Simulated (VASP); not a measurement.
Here is the system:

```yaml
crystal:
  lattice:
    - [0.00000, 2.20923, 2.20923]
    - [2.20923, 0.00000, 2.20923]
    - [2.20923, 2.20923, 0.00000]
  atoms:
    - { symbol: Nb, position: [0.00000, 0.00000, 0.00000] }
    - { symbol: N, position: [0.50000, 0.50000, 0.50000] }
```

The numbers are results of PBE GGA, VASP's PBE PAW potentials (set 64) (plane waves; VASP), not measurements. Numerical set-up: 600 eV cut-off, 14×14×14 Γ-centred mesh, first-order Methfessel-Paxton smearing of 0.10 eV, potentials Nb_sv N.

Each row applies one change to this cell, which was relaxed at other settings and keeps the small stress of the first row; at a fixed cut-off the stress holds a Pulay part, so it need not integrate to ΔE exactly. Stress is in GPa, positive when the cell is compressed.

| change | ΔE (meV/atom) | σxx | σyy | σzz | largest shear component, with its sign (GPa) |
|---|---|---|---|---|---|
| none | 0.0 | -0.06 | -0.06 | -0.06 | 0.00 |
| uniaxial strain of -1.5 % along y | 4.8 | 2.40 | 9.95 | 2.40 | 0.00 |
| biaxial strain of -1.5 % in the xz plane | 12.6 | 12.74 | 4.72 | 12.74 | 0.00 |
| biaxial strain of -3.0 % in the xz plane | 53.3 | 28.52 | 9.41 | 28.52 | 0.00 |
| uniaxial strain of +1.5 % along y | 3.9 | -2.30 | -8.47 | -2.30 | 0.00 |

Failed runs are left out, and for metals the shear rows, which the mesh's noise covers.

The compound is NbN in the rock salt structure, the cubic δ form, which competes with hexagonal ones.
